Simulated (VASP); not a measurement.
MgCdTe2 (space group I-42d): the formation energy from VASP (plane waves, PAW) at several levels of theory. The references are the elements' solids at the same level; no temperature or zero-point terms are added.    Spin-orbit coupling is left out, in the compound and in the elements alike.

```csv
level,formation energy (eV/atom)
LDA,-0.605
PBEsol,-0.599
```

The cell of the LDA run:

```cif
data_Cd4Mg4Te8
_chemical_formula_sum 'Mg4 Cd4 Te8'
_space_group_name_H-M_alt 'I-42d'
_space_group_IT_number 122
_space_group_name_Hall 'I -4 2bw'
_cell_length_a 6.37446
_cell_length_b 6.37446
_cell_length_c 12.79364
_cell_angle_alpha 90.000
_cell_angle_beta 90.000
_cell_angle_gamma 90.000
loop_
_atom_site_label
_atom_site_type_symbol
_atom_site_symmetry_multiplicity
_atom_site_Wyckoff_symbol
_atom_site_fract_x
_atom_site_fract_y
_atom_site_fract_z
_atom_site_occupancy
Mg1 Mg 4 a 0.00000 0.00000 0.00000 1
Cd1 Cd 4 b 0.00000 0.00000 0.50000 1
Te1 Te 8 d 0.25000 0.25385 0.37500 1
```
(The calculation used a cell of 8 atoms; values per cell refer to that cell.)

Only levels that ran to the end are used. Left out are those held back, those with too coarse a band path, GW runs whose mesh misses a band edge, hybrids' fits of cells that aren't cubic and levels without matching references; a question may draw on a part of the rest.
